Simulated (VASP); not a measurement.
```xyz
18
Lattice="4.4466 0.0000 0.0000 0.0000 6.2885 0.0000 0.0000 0.0000 28.5539" Properties=species:S:1:pos:R:3 pbc="T T T"
Ba     0.0000     0.0000     8.8513
Ba     2.2233     3.1442    10.8346
Ba     0.0000     0.0000    13.1995
Ba     2.2233     3.1442    15.3543
Ba     0.0000     0.0000    17.7192
Ba     2.2233     3.1442    19.7025
F      2.2233     1.4646     8.7447
F      0.0000     1.5655    10.9315
F      0.0000     4.7230    10.9315
F      2.2233     4.8238     8.7447
F      2.2233     1.5760    13.1421
F      0.0000     1.5682    15.4117
F      0.0000     4.7203    15.4117
F      2.2233     4.7124    13.1421
F      2.2233     1.5788    17.6224
F      0.0000     1.6796    19.8092
F      0.0000     4.6088    19.8092
F      2.2233     4.7097    17.6224
```

Method: PBE GGA, VASP's PBE PAW potentials (set 64) (plane waves; VASP). Settings: PREC = Normal, LREAL = Auto, 450 eV cut-off, 5×3×1 Γ-centred mesh, Gaussian smearing of 0.050 eV, potentials Ba_sv F.

Unless said otherwise, spin-orbit coupling is left out, though it shifts the bands of the heavy elements here.

Q: Predict the energy per atom (σ→0), band gap (on the k-mesh) with the smallest direct gap where there is one.

A: 
```
Item                                         Result
-----------------------------------  --------------
band gap (on the k-mesh)                    5.47 eV
smallest direct gap (on the k-mesh)         5.47 eV
energy per atom (σ→0)                -5.631 eV/atom
```

Only differences to runs with the same potentials and settings are physical.

The cell is a thin slab with vacuum, built from BaF2 (fluorite): (110) face.
